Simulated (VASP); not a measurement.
Given:

```xyz
8
Lattice="-2.8237 2.8237 5.6622 2.8237 -2.8237 5.6622 2.8237 2.8237 -5.6622" Properties=species:S:1:pos:R:3 pbc="T T T"
Zn     0.0076     2.8470     2.8424
Zn     0.0031     0.0079    -0.0117
Sn     2.8331     0.0108     2.8406
Sn    -0.0151    -0.0049     5.6695
P      1.2832     1.4236     1.4068
P     -1.4200     1.4861     4.2672
P      1.5303     1.4270     7.0790
P      4.2493     1.2737    -1.4453
```

Calculation: PBE GGA, VASP's PBE PAW potentials (set 64) (plane waves; VASP). Run with 300 eV cut-off, 3×3×4 Γ-centred mesh, Gaussian smearing of 0.010 eV, potentials Zn Sn_d P.

At this cut-off the stress carries a Pulay error, which pulls relaxed volumes low.

Give the force on each atom (eV/Å).

```
atom      Fx      Fy      Fz
----  ------  ------  ------
Zn1   -0.223  -0.218  -0.082
Zn2    0.002  -0.063   0.034
Sn3   -0.251  -0.102  -0.288
Sn4    0.467  -0.189  -0.026
P5    -0.083  -0.176   0.221
P6     0.154   0.657  -0.160
P7     0.055  -0.106  -0.066
P8    -0.119   0.197   0.367
```

Give the stress tensor in GPa (positive for a compressed cell).

```
 1.95   0.25   0.41
 0.25   2.05  -0.09
 0.41  -0.09   1.89
```
The pressure is its mean diagonal, 1.96 GPa.

The structure comes from a computed database's ZnSnP2 entry; how it stands against other phases isn't given here. The cell was not relaxed at this level, atoms are displaced from their ideal sites.
